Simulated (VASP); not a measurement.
All values below come from PW91 GGA, VASP's PBE PAW potentials (set 64) (plane waves; VASP).

Input for VASP

**INCAR**
```
SYSTEM = PtTe2
PREC = Accurate
ENCUT = 520
EDIFF = 1E-7
NELM = 100
ALGO = Normal
LREAL = .FALSE.
LASPH = .TRUE.
ISMEAR = 0
SIGMA = 0.05
GGA = 91
LMAXMIX = 6
LWAVE = .FALSE.
LCHARG = .FALSE.
LORBIT = 11
ICHARG = 11
```

**KPOINTS**
```
k-points along high-symmetry lines
10
Line-mode
Reciprocal
  0.000000   0.000000   0.000000 ! GAMMA
  0.500000   0.000000   0.000000 ! M

  0.500000   0.000000   0.000000 ! M
  0.333333   0.333333   0.000000 ! K

  0.333333   0.333333   0.000000 ! K
  0.000000   0.000000   0.000000 ! GAMMA

  0.000000   0.000000   0.000000 ! GAMMA
  0.000000   0.000000   0.500000 ! A

  0.000000   0.000000   0.500000 ! A
  0.500000   0.000000   0.500000 ! L

  0.500000   0.000000   0.500000 ! L
  0.333333   0.333333   0.500000 ! H

  0.333333   0.333333   0.500000 ! H
  0.000000   0.000000   0.500000 ! A

  0.500000   0.000000   0.500000 ! L
  0.500000   0.000000   0.000000 ! M

  0.333333   0.333333   0.500000 ! H
  0.333333   0.333333   0.000000 ! K
```

POSCAR:
```
PtTe2
1
    2.0471335404    -3.5457389066    -0.0000000000
    2.0471335404     3.5457389066     0.0000000000
    0.0000000000    -0.0000000000     5.4037803610
Te Pt
2 1
Direct
  0.3333330000   0.6666670000   0.2528616907
  0.6666670000   0.3333330000   0.7471383093
  0.0000000000   1.0000000000   0.0000000000
```

POTCAR, in this order: Te Pt (PBE.64 set). Program: vasp_std. Read from the step before: CHGCAR.

Output of the run:

OUTCAR:
```
 ion  position               nearest neighbor table
   1  0.333  0.667  0.253-   3 2.73   3 2.73   3 2.73   2 3.57   2 3.57   2 3.57   2 3.61   2 3.61
                             2 3.61
   2  0.667  0.333  0.747-   3 2.73   3 2.73   3 2.73   1 3.57   1 3.57   1 3.57   1 3.61   1 3.61
                             1 3.61
   3  0.000  0.000  0.000-   1 2.73   2 2.73   2 2.73   1 2.73   2 2.73   1 2.73
  LATTYP: Found a hexagonal cell.
 ALAT       =     4.0942667385
 C/A-ratio  =     1.3198408179
 Subroutine PRICEL returns:
 Original cell was already a primitive cell.
 Subroutine GETGRP returns: Found 12 space group operations
The static configuration has the point symmetry D_3d.
The dynamic configuration has the point symmetry D_3d.
 Subroutine INISYM returns: Found 12 space group operations
   k-points           NKPTS =     90   k-points in BZ     NKDIM =     90   number of bands    NBANDS=     15
   number of dos      NEDOS =    301   number of ions     NIONS =      3
   total plane-waves  NPLWV =  36000
   dimension x,y,z NGX =    30 NGY =   30 NGZ =   40
   dimension x,y,z NGXF=    60 NGYF=   60 NGZF=   80
   ions per type =               2   1
   PREC   = accura    normal or accurate (medium, high low for compatibility)
   ISTART =      0    job   : 0-new  1-cont  2-samecut
   ICHARG =     11    charge: 1-file 2-atom 10-const
   ISPIN  =      1    spin polarized calculation?
   LNONCOLLINEAR =      F non collinear calculations
   LSORBIT =      F    spin-orbit coupling
   INIWAV =      1    electr: 0-lowe 1-rand  2-diag
   ENCUT  =  520.0 eV  38.22 Ry    6.18 a.u.   7.61  7.61 10.05*2*pi/ulx,y,z
   NELM   =    100;   NELMIN=  2; NELMDL= -5     # of ELM steps
   EDIFF  = 0.1E-06   stopping-criterion for ELM
   LREAL  =      F    real-space projection
   NLSPLINE    = F    spline interpolate recip. space projectors
   LMAXMIX     =    6 max onsite mixed and CHGCAR
   VOSKOWN=      0    Vosko Wilk Nusair interpolation
   EDIFFG = 0.1E-05   stopping-criterion for IOM
   NSW    =      0    number of steps for IOM
   NBLOCK =      1;   KBLOCK =      1    inner block; outer block
   IBRION =     -1    ionic relax: 0-MD 1-quasi-New 2-CG
   NFREE  =      0    steps in history (QN), initial steepest desc. (CG)
...
```

### OSZICAR
```
       N       E                     dE             d eps       ncg     rms          rms(c)
DAV:   1     0.109839335637E+03    0.10984E+03   -0.93233E+03  2700   0.124E+03
DAV:   2    -0.876294138296E+01   -0.11860E+03   -0.11563E+03  3463   0.214E+02
DAV:   3    -0.131857318156E+02   -0.44228E+01   -0.43565E+01  3309   0.441E+01
DAV:   4    -0.132493374222E+02   -0.63606E-01   -0.63594E-01  3799   0.560E+00
DAV:   5    -0.132500537854E+02   -0.71636E-03   -0.71635E-03  3458   0.490E-01
DAV:   6    -0.132500820945E+02   -0.28309E-04   -0.28309E-04  3962   0.707E-02
DAV:   7    -0.132500827573E+02   -0.66282E-06   -0.66333E-06  3408   0.803E-03
DAV:   8    -0.132500827900E+02   -0.32662E-07   -0.32609E-07  2826   0.148E-03
   1 F= -.13250083E+02 E0= -.13249590E+02  d E =-.984823E-03
```

**OUTCAR**
```
 val. band max:        7.6327962660   @ k =   0.3519   0.2963   0.0000

 cond. band min:       7.6903166430   @ k =   0.4074   0.1852   0.0000



 k-point     1 :       0.0000    0.0000    0.0000
  band No.  band energies     occupation
      1      -5.8189      2.00000
      2      -2.8758      2.00000
      3       1.4254      2.00000
      4       2.3000      2.00000
      5       2.3000      2.00000
      6       4.1610      2.00000
      7       4.1610      2.00000
      8       5.1870      2.00000
      9       7.2577      2.00000
     10       7.2577      2.00000
     11       8.8210      0.00000
     12       8.8211      0.00000
     13       8.9816      0.00000
     14      10.6933      0.00000
     15      11.6549      0.00000

 k-point     2 :       0.0556    0.0000    0.0000
  band No.  band energies     occupation
      1      -5.7875      2.00000
      2      -2.8899      2.00000
      3       1.4616      2.00000
      4       2.3172      2.00000
      5       2.3214      2.00000
      6       4.1353      2.00000
      7       4.1452      2.00000
      8       5.1516      2.00000
      9       7.0237      2.00000
     10       7.1697      2.00000
     11       8.5104      0.00000
     12       8.8815      0.00000
     13       9.1438      0.00000
     14      10.9561      0.00000
     15      11.8430      0.00000

 k-point     3 :       0.1111    0.0000    0.0000
  band No.  band energies     occupation
      1      -5.6942      2.00000
      2      -2.9313      2.00000
      3       1.5684      2.00000
      4       2.3677      2.00000
      5       2.3849      2.00000
      6       4.0482      2.00000
      7       4.1024      2.00000
      8       5.0350      2.00000
      9       6.5180      2.00000
     10       6.9394      2.00000
     11       8.0512      0.00000
     12       9.0334      0.00000
     13       9.2486      0.00000
     14      11.4885      0.00000
     15      12.2015      0.00000

...
```

The density is held fixed in this step, so its total energy and stress have no physical meaning. Unless said otherwise, spin-orbit coupling is left out, though it shifts the bands of the heavy elements here.

The compound is PtTe2 in the 1T layered structure. It was relaxed first, which changed the volume by +7 %.
